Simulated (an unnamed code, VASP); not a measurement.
**Pt2SeS: VASP beside the unnamed code**

```
Pt Se S
1.0
     4.41594    0.00000    0.00000
    -2.20797    3.82432    0.00000
     0.00000    0.00000    4.63674
Pt Se S
2 1 1
Direct
  0.33333 0.66667 0.00000
  0.66667 0.33333 0.00000
  0.00000 0.00000 0.00000
  0.00000 0.00000 0.50000
```

Change from the starting cell: species swapped into the Na2LiN type (P6/mmm, No. 191).

Alike in both runs: task single point; functional PBE; k mesh 6 × 6 × 4; occupations gaussian, width 0.1 eV; no spin polarisation.

|  | VASP | unnamed code |
| --- | --- | --- |
| version | VASP 6.6.1 | unnamed code |
| potentials or method | VASP PAW PBE potentials, release 64 (Pt, Se, S) | scalar-relativistic, plane waves, PAW |
| plane-wave cutoff (eV) | 520 | 420 |
| valence electrons in the cell | 32 | 58 |

|  | VASP | unnamed code | unnamed code less VASP |
| --- | --- | --- | --- |
| gap on the k mesh at the Fermi level (eV) | none | none | - |
| pressure (GPa) | 16.3 | 16.4 | +0.06 |
| largest component of the traceless stress (GPa) | 1.49 | 1.41 | -0.084 |

A gap of «none» marks a metal or a gap that the smearing closes. With one functional, cell and mesh, what is left measures potentials, basis and numerics. The two sets of potentials don't hold the same shells in valence.

Caveats: so large a pressure means that the cell lies far from this level's equilibrium, or that cutoff or potentials fall short (VASP). Spin-orbit coupling is left out, which matters for the levels of Pt.

Time and hardware:

- unnamed code: 2.3 s of wall time on 1 thread of an Intel Xeon Platinum 8375C (Ice Lake), started by `dft run input.yaml --threads 1 --pin off --max-ram 2048MiB --backend cpu --events-out ev --progress --plain --runs-dir out`.

Each time is that of a single run on a shared host, so it is rough. A run may also have computed things that aren't shown. The unnamed code was a development build. These times show the scale of the cost.
